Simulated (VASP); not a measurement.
# Si31C32 (a cell with a defect) in VASP: notebook

The runs below take Si31C32 (a cell with a defect) through single point, with HSE06.

Program: VASP 6.6.1. These are calculated values, not measurements. Logs are shortened: lines on timing, memory, paths and dates and some standing lists are left out, and cuts for length are marked.

### Step 1. The cell of the first run

The cell holds a defect, 63 atoms: a = 8.658 Å, b = 8.658 Å, c = 8.658 Å, α = 90.00°, β = 90.00°, γ = 90.00°.

### Step 2. Single point, HSE06, collinear spin

The input, POSCAR:

```
Si31C32
1.0
    8.6579454700      0.0000000000      0.0000000000
    0.0000000000      0.0000000000     -8.6579454700
    0.0000000000      8.6579454700      0.0000000000
Si C
31 32
Direct
   -0.0001105496     -0.0000164957     -0.0004883079
   -0.0021680826      0.2494407203      0.2489687862
    0.2493552464     -0.0020845077      0.2489722616
    0.2493547586      0.2494421852     -0.0025568851
   -0.0016100619     -0.0015099609      0.5011841319
   -0.0015098634      0.2493723847      0.7499832383
    0.2492766935     -0.0014128828      0.7499858888
    0.2368383696      0.2369036945      0.5109814709
   -0.0016097645      0.5016543439     -0.0019799333
   -0.0015086953      0.7504521491      0.2489037913
    0.2368384147      0.5114481660      0.2364345016
    0.2492764495      0.7504569412     -0.0018836564
    0.0002187532      0.5004525125      0.4999818113
    0.0019324934      0.7498839447      0.7494144506
    0.2565013620      0.4988189204      0.7453952990
    0.2565000678      0.7458654489      0.4983484128
    0.5015668100     -0.0015183534     -0.0019882507
    0.5113605776      0.2368968512      0.2364269098
    0.7503621756     -0.0014065778      0.2489019282
    0.7503628159      0.2493709169     -0.0018779515
    0.5003615894      0.0003035570      0.4999762275
    0.4987348823      0.2565831872      0.7453928251
    0.7498011635      0.0020183241      0.7494242092
    0.7457760268      0.2565868087      0.4983436592
    0.5003634253      0.5004476123     -0.0001686699
    0.4987372065      0.7458619266      0.2561116222
    0.7457750168      0.4988147205      0.2561165145
    0.7497999259      0.7498919688      0.0015478099
    0.5047361265      0.7500061187      0.7495335638
    0.7499080841      0.5048222077      0.7495285907
    0.7499073649      0.7499983046      0.5043519538
    0.1228211538      0.1229064736      0.3718408849
    0.1228208611      0.3723113456      0.1224332411
    0.3722118694      0.1229087303      0.1224377412
    0.1244005173      0.1244961058      0.8735915717
    0.1244429463      0.3761819531      0.6252962531
    0.3761082737      0.1245205193      0.6253055790
    0.3752299897      0.3753135966      0.8754190964
    0.1244428003      0.6257658088      0.3757123980
    0.1243999110      0.8740631600      0.1240257317
    0.3761068235      0.6257753550      0.1240478659
    0.3752293964      0.8758881641      0.3748415713
    0.1282816684      0.6242922055      0.8716541996
    0.1282803452      0.8721235384      0.6238223723
    0.3955824243      0.6128378453      0.6123665361
    0.3756681636      0.8734422527      0.8729726167
    0.6256758962      0.1245408820      0.3757205936
    0.6256767477      0.3761882606      0.1240692200
    0.8739680561      0.1245010725      0.1240305653
    0.8758073159      0.3753136738      0.3748419575
    0.6242048995      0.1283719983      0.8716599435
    0.6127507301      0.3956687813      0.6123651952
    0.8720270884      0.1283697986      0.6238253998
    0.8733394189      0.3757640014      0.8729755523
    0.6127505204      0.6128354891      0.3952010874
    0.6242058500      0.8721304662      0.1279012190
    0.8720285195      0.6242958262      0.1278996342
    0.8733391898      0.8734450807      0.3752945924
    0.5362225994      0.5363215072      0.5358536589
    0.6257402477      0.6258335216      0.8761824249
    0.6257410886      0.8766569136      0.6253622650
    0.8765649657      0.6258287394      0.6253584514
    0.8749815218      0.8750684330      0.8746003813
```

The input, INCAR.step1:

```
PREC = Accurate
ENCUT = 520
EDIFF = 1E-5
ISMEAR = -1
SIGMA = 0.01
LREAL = Auto
LASPH = T
NELM = 150
ALGO = Normal
ISIF = 2
LWAVE = T
ISPIN = 2
MAGMOM = 0 0 0 0 0 0 0 0.01 0 0 0.01 0 0 0 0 0 0 0.01 0 0 0 0 0 0 0 0 0 0 0.01 0.01 0.01 0.01 0.01 0.01 0 0.01 0.01 0 0.01 0 0.01 0 0 0 0 0.01 0.01 0.01 0 0 0 0 0 0.01 0 0 0 0.01 0.15 0 0 0 0
LORBIT = 11
NUPDOWN = 1.0
NBANDS = 167
GGA = PE
NELECT = 251.0
LUSENCCL = F
```

The input, INCAR.step2:

```
PREC = Accurate
ENCUT = 520
EDIFF = 1E-6
ISMEAR = -1
SIGMA = 0.01
LREAL = Auto
LASPH = T
NELM = 150
ALGO = Normal
ISIF = 2
LWAVE = F
LCHARG = T
ISPIN = 2
MAGMOM = 0 0 0 0 0 0 0 0.01 0 0 0.01 0 0 0 0 0 0 0.01 0 0 0 0 0 0 0 0 0 0 0.01 0.01 0.01 0.01 0.01 0.01 0 0.01 0.01 0 0.01 0 0.01 0 0 0 0 0.01 0.01 0.01 0 0 0 0 0 0.01 0 0 0 0.01 0.15 0 0 0 0
LORBIT = 11
NUPDOWN = 1.0
GGA = PE
LHFCALC = T
HFSCREEN = 0.2079
PRECFOCK = Fast
LELF = T
LVHAR = T
NBANDS = 167
ISTART = 1
NELECT = 251.0
LUSENCCL = F
```

The input, KPOINTS:

```
regular mesh
0
Gamma
  1 1 1
```

Potentials or basis: VASP PAW PBE potentials, release 64 (Si, C).

Run with:

```bash
$ cat potpaw_PBE.64/Si/POTCAR potpaw_PBE.64/C/POTCAR > POTCAR
$ cp INCAR.step1 INCAR
$ mpirun -np 1 vasp_gam > vasp.out
$ cp INCAR.step2 INCAR
$ mpirun -np 1 vasp_gam > vasp.out
```

OUTCAR:

```text
PREC = Accurate
   ENCUT = 520
   EDIFF = 1E-6
   ISMEAR = -1
   LREAL = Auto
   LASPH = T
   NELM = 150
   ISIF = 2
   ISPIN = 2
   LORBIT = 11
   NUPDOWN = 1.0
   GGA = PE
   LHFCALC = T
   HFSCREEN = 0.2079
   PRECFOCK = Fast
   ISTART = 1
   NELECT = 251.0

 ion  position               nearest neighbor table
   1  1.000  1.000  1.000-  63 1.87  35 1.87  40 1.87  49 1.87   7 3.05  12 3.05  20 3.05   6 3.05
                            19 3.05   2 3.05  10 3.05   4 3.05   3 3.05  23 3.06  28 3.06  14 3.06
   2  0.998  0.249  0.249-  49 1.87  50 1.87  33 1.87  32 1.87  20 3.05  19 3.05   1 3.05  24 3.07
                            27 3.07  11 3.07   8 3.07  13 3.07   4 3.08   3 3.08   9 3.08   5 3.08
   3  0.249  0.998  0.249-  40 1.87  42 1.87  34 1.87  32 1.87  12 3.05  10 3.05   1 3.05  16 3.07
                            26 3.07  18 3.07   8 3.07  21 3.07   2 3.08   4 3.08  17 3.08   5 3.08
   4  0.249  0.249  0.997-  35 1.87  38 1.87  34 1.87  33 1.87   7 3.05   6 3.05   1 3.05  15 3.07
                            22 3.07  18 3.07  11 3.07  25 3.07   2 3.08   3 3.08  17 3.08   9 3.08
   5  0.998  0.998  0.501-  58 1.88  32 1.89  53 1.89  44 1.89   8 2.92  23 3.04  14 3.04  31 3.04
                             6 3.06   7 3.06  19 3.06  10 3.06   2 3.08   3 3.08  24 3.13  16 3.13
   6  0.998  0.249  0.750-  53 1.87  35 1.87  54 1.87  36 1.89   8 2.92  23 3.04  20 3.04   4 3.05
                             1 3.05   5 3.06   9 3.06  13 3.07   7 3.07  30 3.09  24 3.09  15 3.11
   7  0.249  0.999  0.750-  44 1.87  35 1.87  46 1.87  37 1.89   8 2.92  14 3.04  12 3.04   4 3.05
                             1 3.05   5 3.06  17 3.06  21 3.07   6 3.07  29 3.09  16 3.09  22 3.11
   8  0.237  0.237  0.511-  37 1.84  36 1.84  32 1.84   5 2.92   7 2.92   6 2.92  22 3.05  15 3.05
                            21 3.07  13 3.07   3 3.07   2 3.07
   9  0.998  0.502  0.998-  54 1.88  33 1.89  57 1.89  43 1.89  11 2.92  28 3.04  14 3.04  30 3.04
[... 70 lines left out ...]
  57  0.872  0.624  0.128-  10 1.87  28 1.87   9 1.89  27 1.90
  58  0.873  0.873  0.375-  19 1.87  10 1.87   5 1.88  31 1.88
  59  0.536  0.536  0.536-  45 1.54  52 1.54  55 1.54
  60  0.626  0.626  0.876-  29 1.86  30 1.86  28 1.87  25 1.87
  61  0.626  0.877  0.625-  29 1.86  31 1.86  23 1.87  21 1.87
  62  0.877  0.626  0.625-  30 1.86  31 1.86  14 1.87  13 1.87
  63  0.875  0.875  0.875-   1 1.87  28 1.89  23 1.89  14 1.89

  LATTYP: Found a simple cubic cell.
 ALAT       =     8.6579454700

  Lattice vectors:

 A1 = (   8.6579454700,   0.0000000000,   0.0000000000)
 A2 = (   0.0000000000,   0.0000000000,  -8.6579454700)
 A3 = (   0.0000000000,   8.6579454700,   0.0000000000)

Analysis of symmetry for initial positions (statically):
=====================================================================
 Subroutine PRICEL returns:
 Original cell was already a primitive cell.

 Routine SETGRP: Setting up the symmetry group for a
[... 288 lines left out ...]
  energy without entropy =     -551.50208553  energy(sigma->0) =     -551.50208553

 E-fermi :   7.7221     XC(G=0):  -9.3323

 val. band max:        9.1736474759   @ k =   0.0000   0.0000   0.0000
 cond. band min:       9.9083761808   @ k =   0.0000   0.0000   0.0000
 fundamental gap:      0.7347287050
 Fermi energy:         9.4941113943

 spin component 1

 k-point     1 :       0.0000    0.0000    0.0000
  band No.  band energies     occupation
      1      -9.9445      1.00000
      2      -9.0285      1.00000
      3      -7.9464      1.00000
      4      -7.9463      1.00000
      5      -7.9183      1.00000
      6      -7.9182      1.00000
[... 129 lines left out ...]
    136      12.7724      0.00000
    137      12.7725      0.00000
 Fermi energy:         7.7221037791

 spin component 2

 k-point     1 :       0.0000    0.0000    0.0000
  band No.  band energies     occupation
      1      -9.8426      1.00000
      2      -8.9043      1.00000
      3      -7.9252      1.00000
      4      -7.9252      1.00000
      5      -7.9040      1.00000
      6      -7.9039      1.00000
[... 129 lines left out ...]
    136      12.8124      0.00000
    137      12.8125      0.00000
 [bands above 137 left out]

------------------------ aborting loop because EDIFF is reached ----------------------------------------

  FORCE on cell =-STRESS in cart. coord.  units (eV):
  Direction    XX          YY          ZZ          XY          YZ          ZX
  --------------------------------------------------------------------------------------
  -------------------------------------------------------------------------------------
  Total       -9.9948620     -9.9993938     -9.9993938      6.8803902     -6.8796471     -6.8803931
  in kB      -24.6741867    -24.6853742    -24.6853742     16.9855303    -16.9836958    -16.9855376
  external PRESSURE =     -24.6816450 kB  Pullay stress =       0.0000000 kB

 VOLUME and BASIS-vectors are now :
 -----------------------------------------------------------------------------
  energy-cutoff  :      520.00
  volume of cell :      649.00
      direct lattice vectors                 reciprocal lattice vectors
     8.657945470  0.000000000  0.000000000     0.115500843 -0.000000000  0.000000000
     0.000000000  0.000000000 -8.657945470     0.000000000  0.000000000 -0.115500843
     0.000000000  8.657945470  0.000000000    -0.000000000  0.115500843  0.000000000

 POSITION                                       TOTAL-FORCE (eV/Angst)
 -----------------------------------------------------------------------------------
      8.65699      8.65372     -8.65780         0.009813      0.011604     -0.011604
      8.63917      2.15556     -2.15964         0.033206     -0.049181      0.049181
      2.15890      2.15559     -8.63990        -0.051746     -0.050093     -0.032991
      2.15890      8.63581     -2.15966        -0.051746      0.032991      0.050093
      8.64401      4.33922     -8.64487         0.077088     -0.102123     -0.076351
      8.64487      6.49331     -2.15905        -0.000440      0.052636      0.099688
[... 55 lines left out ...]
      7.58925      5.41432     -5.41839         0.053935      0.037318     -0.037318
      7.57554      7.57224     -7.57629        -0.000109     -0.003010      0.003010
 -----------------------------------------------------------------------------------
    total drift:                                0.020617     -0.002435      0.002443

  FREE ENERGIE OF THE ION-ELECTRON SYSTEM (eV)
  ---------------------------------------------------
  free  energy   TOTEN  =      -551.5020855321 eV

  energy  without entropy=     -551.5020855321  energy(sigma->0) =     -551.50208553

 total charge

# of ion       s       p       d       tot
------------------------------------------
    1        0.710   0.999   0.000   1.709
    2        0.711   1.000   0.000   1.711
    3        0.711   1.000   0.000   1.711
    4        0.711   1.000   0.000   1.711
    5        0.708   0.978   0.000   1.686
    6        0.712   0.996   0.000   1.708
[... 55 lines left out ...]
   62        0.836   1.753   0.000   2.589
   63        0.838   1.726   0.000   2.564
--------------------------------------------------
tot         48.906  85.674   0.000 134.581

 magnetization (x)

# of ion       s       p       d       tot
------------------------------------------
    1        0.000   0.003   0.000   0.003
    2       -0.000  -0.000   0.000  -0.000
    3       -0.000  -0.000   0.000  -0.000
    4       -0.000  -0.000   0.000  -0.000
    5        0.000   0.004   0.000   0.004
    6        0.001   0.003   0.000   0.005
[... 55 lines left out ...]
   62        0.000  -0.002   0.000  -0.002
   63        0.003   0.000   0.000   0.003
--------------------------------------------------
tot          0.084   0.259   0.000   0.344
```

Wall time 11 min (1 × NVIDIA H100 80GB with 1 thread of Intel Xeon Platinum 8481C at 2.70GHz (Sapphire Rapids), shared host); peak memory 1.5 GiB.

What came out:

```
Free energy                                           : -551.5021 eV
Largest force                                         : 1.081 eV/Å
Net moment                                            : 1.00 μB per cell
Site moments                                          : Si +0.00, -0.00, +0.01 (each value once); C +0.01, -0.00, +0.00, -0.01, +0.17 (each value once) μB
Valence electrons inside the program's atomic spheres : Si 1.71, 1.69, 1.70 (each value once); C 2.57, 2.58, 2.59, 2.56, 2.49, 2.36 (each value once)
```

Forces on the atoms (eV/Å):
```
Si   0.010  0.012 -0.012
Si   0.033 -0.049  0.049
Si  -0.052 -0.050 -0.033
Si  -0.052  0.033  0.050
Si   0.077 -0.102 -0.076
Si   0.000  0.053  0.100
Si  -0.100  0.051  0.001
Si   0.329 -0.972 -0.333
Si   0.077  0.076  0.102
Si   0.000 -0.100 -0.053
Si   0.329  0.333  0.972
Si  -0.100 -0.001 -0.051
Si  -0.140  0.025 -0.025
Si  -0.022 -0.016  0.016
Si  -0.002  0.052 -0.112
Si  -0.002  0.112 -0.052
Si  -0.103  0.078 -0.078
Si  -0.972  0.334 -0.334
Si   0.051 -0.100  0.001
Si   0.051 -0.001  0.100
Si   0.026  0.027  0.139
Si   0.112  0.053  0.000
Si  -0.018 -0.017  0.022
Si   0.052  0.114  0.000
Si   0.026 -0.139 -0.027
Si   0.112  0.000 -0.053
Si   0.052  0.000 -0.114
Si  -0.018 -0.022  0.017
Si   0.029 -0.108  0.108
Si  -0.108 -0.108 -0.031
Si  -0.108  0.031  0.108
C   -0.027  0.315  0.029
C   -0.027 -0.029 -0.315
C    0.317 -0.031  0.031
C   -0.003 -0.018  0.001
C    0.290 -0.216  0.107
C   -0.109 -0.218 -0.292
C    0.017 -0.023 -0.017
C    0.290 -0.107  0.216
C   -0.003 -0.001  0.018
C   -0.109  0.292  0.218
C    0.017  0.017  0.023
C    0.038 -0.021 -0.023
C    0.038  0.023  0.021
C   -0.112  0.149 -0.149
C    0.032 -0.029  0.029
C   -0.217 -0.110 -0.288
C   -0.217  0.288  0.110
C   -0.016 -0.004  0.004
C   -0.028  0.016 -0.016
C    0.023 -0.022 -0.037
C    0.147  0.149  0.111
C   -0.020  0.023 -0.038
C   -0.026 -0.030 -0.031
C    0.147 -0.111 -0.149
C    0.023  0.037  0.022
C   -0.020  0.038 -0.023
C   -0.026  0.031  0.030
C   -0.124 -0.128  0.128
C    0.039  0.053 -0.037
C    0.039  0.037 -0.053
C    0.054  0.037 -0.037
C    0.000 -0.003  0.003
```

Caveat: the k points lie up to 0.73 Å⁻¹ apart; the cell carries a net charge on a neutralising background, which shifts energy and pressure; the cell is charged against a uniform background, so pressure and absolute levels hang on convention; the PAW data sets were made with another functional, which shifts forces and pressure a little; the total moment is fixed, so each spin has its own Fermi level.

[end of part 1 of 2]
